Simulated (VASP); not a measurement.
Given:

```
CdZnTe2
1.0
    0.00000     3.13122     3.13122
    3.13122     0.00000     3.13122
   12.58174    12.58174    -0.05685
Zn Te Cd
2 4 2
Direct
  0.98898   0.98898   0.00827
  0.00879   0.00879   0.24341
  0.24978   0.24978   0.06267
  0.26892   0.26892   0.29831
  0.24820   0.24820   0.56385
  0.22928   0.22928   0.82804
  0.01298   0.01298   0.49026
  0.99307   0.99307   0.75520
```

Calculation: PBEsol GGA, VASP's PBE PAW potentials (set 64) (plane waves; VASP 6.6.1). Run with 400 eV cut-off, 7×7×2 Γ-centred mesh, tetrahedra with Blöchl corrections, potentials Zn Te Cd.

Unless said otherwise, spin-orbit coupling is left out, though it shifts the bands of the heavy elements here.

Task: Tabulate the total density of states (states/eV per cell) against energy (eV; zero at the valence-band maximum or, without a gap, the Fermi level).

Result: 
| E (eV) | DOS (states/eV) |
|---|---|
| -9.94 | 0.00 |
| -9.53 | 0.00 |
| -9.22 | 0.00 |
| -8.81 | 0.00 |
| -8.50 | 0.00 |
| -8.08 | 46.6 |
| -7.77 | 6.25 |
| -7.36 | 0.00 |
| -7.05 | 0.01 |
| -6.63 | 17.4 |
| -6.32 | 0.00 |
| -5.91 | 0.00 |
| -5.60 | 0.00 |
| -5.19 | 0.00 |
| -4.88 | 8.81 |
| -4.46 | 4.11 |
| -4.15 | 4.31 |
| -3.74 | 2.07 |
| -3.43 | 1.21 |
| -3.01 | 2.36 |
| -2.70 | 6.19 |
| -2.29 | 7.12 |
| -1.98 | 7.32 |
| -1.57 | 8.16 |
| -1.26 | 7.52 |
| -0.84 | 5.01 |
| -0.53 | 2.55 |
| -0.12 | 0.80 |
| 0.19 | 0.00 |
| 0.61 | 0.00 |
| 0.92 | 0.01 |
| 1.33 | 0.10 |
| 1.64 | 0.33 |
| 2.05 | 2.38 |
| 2.37 | 5.10 |
| 2.78 | 7.46 |
| 3.09 | 7.50 |
| 3.50 | 3.01 |
| 3.81 | 4.06 |
| 4.23 | 3.23 |
The rows are point samples of a finer curve. The narrow Cd and Zn d peaks between -9 and -6 eV are not resolved by them, so their heights and areas can't be read from the table.

Within 2 eV below the valence-band maximum the largest weight inside VASP's projection spheres is Te p.

The structure was generated: Cd2Zn2Te4 was put into an ordered model structure (R3m), which need not be its known phase. It was relaxed first.
